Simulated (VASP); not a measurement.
Input of a VASP 6.6.1 run:

INCAR

```
  PREC = Accurate
  ENCUT = 500
  EDIFF = 1E-6
  ISMEAR = 0
  SIGMA = 0.2
  LREAL = False
  LASPH = True
  NELM = 200
  ALGO = Normal
  ISIF = 2
  LWAVE = False
  LCHARG = True
  GGA = PE
  LELF = True
  LVHAR = True
  NBANDS = 35
  GGA_COMPAT = False
  LMAXMIX = 6
```

KPOINTS

```
regular mesh
0
Gamma
  4 4 2
```

POSCAR

```
NdTl2P3
1.0
    5.5279017888     -0.0000000031      0.0000000000
   -2.7639508917      4.7873033803      0.0000000000
    0.0000000000      0.0000000000      5.5622506151
Nd Tl P
1 2 3
Direct
    0.0000000000      0.0000000000      0.7521265328
    0.3333333333      0.6666666667      0.2502000307
    0.6666666667      0.3333333333      0.2502000307
    0.3333333333      0.6666666667      0.7507003000
    0.6666666667      0.3333333333      0.7507003000
    0.0000000000      0.0000000000      0.2530505358
```

Potentials or basis: VASP PAW PBE potentials, release 64 (Nd_3, Tl_d, P), 4f in core.

Run with:

```bash
$ cat potpaw_PBE.64/Nd_3/POTCAR potpaw_PBE.64/Tl_d/POTCAR potpaw_PBE.64/P/POTCAR > POTCAR
$ mpirun -np 1 vasp_std > vasp.out
```

Predict the pressure.

0.0 GPa.

What does it give for the largest force?

0.066 eV/Å.

Estimate the band gap on the k mesh.

zero (bands 26 and 27 overlap by 0.90 eV).

Stress tensor (GPa, compression positive):
```
 0.06  0.00  0.00
 0.00  0.06  0.00
 0.00  0.00 -0.09
```

Caveat: the k points lie up to 0.56 Å⁻¹ apart, too coarse for converged energies and pressures of a metal; spin-orbit coupling is left out, which moves the levels of the heavy elements; the 4f electrons are frozen in the core, so they carry no moment and show no levels. Spin polarisation is off, so any magnetic state and its effect on volume and gap are missing.

Run time: the PBE single point behind this (6 atoms in its input) needed 37 s (wall time) on one MPI rank of AMD EPYC 7R13 (Zen 3). The host was shared with other jobs.
